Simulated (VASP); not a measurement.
Input:

```yaml
crystal:
  lattice:
    - [4.28255, 0.00000, 0.00000]
    - [0.00000, 6.05644, 0.00000]
    - [0.00000, 0.00000, 27.98876]
  atoms:
    - { symbol: Al, position: [0.50000, 0.25440, 0.30788] }
    - { symbol: Al, position: [0.00000, 0.25018, 0.38527] }
    - { symbol: Al, position: [0.00000, 0.74982, 0.38527] }
    - { symbol: Al, position: [0.50000, 0.74560, 0.30788] }
    - { symbol: Al, position: [0.50000, 0.24990, 0.46223] }
    - { symbol: Al, position: [0.00000, 0.25010, 0.53777] }
    - { symbol: Al, position: [0.00000, 0.74990, 0.53777] }
    - { symbol: Al, position: [0.50000, 0.75010, 0.46223] }
    - { symbol: Al, position: [0.50000, 0.24982, 0.61473] }
    - { symbol: Al, position: [0.00000, 0.24560, 0.69212] }
    - { symbol: Al, position: [0.00000, 0.75440, 0.69212] }
    - { symbol: Al, position: [0.50000, 0.75018, 0.61473] }
    - { symbol: Au, position: [0.00000, 0.00000, 0.30981] }
    - { symbol: Au, position: [0.50000, 0.50000, 0.38613] }
    - { symbol: Au, position: [0.00000, 0.00000, 0.46150] }
    - { symbol: Au, position: [0.50000, 0.50000, 0.53850] }
    - { symbol: Au, position: [0.00000, 0.00000, 0.61387] }
    - { symbol: Au, position: [0.50000, 0.50000, 0.69019] }
```

Computed with PBE GGA, VASP's PBE PAW potentials (set 64) (plane waves; VASP). Settings: PREC = Normal, LREAL = Auto, 400 eV cut-off, 7×5×1 Γ-centred mesh, first-order Methfessel-Paxton smearing of 0.10 eV, potentials Al Au.

Unless said otherwise, spin-orbit coupling is left out, though it shifts the bands of the heavy elements here.

**Question.** Predict the energy per atom (σ→0), band gap (on the k-mesh) with the smallest direct gap where there is one.

**Answer.** 
```yaml
band gap (on the k-mesh): none (metal, semimetal or under 0.01 eV)
energy per atom (σ→0): -3.804 eV/atom
```

The absolute energy has meaning only against runs of the same code, potentials and settings.

The cell is a thin slab with vacuum, built from AuAl2 (fluorite): (110) face.
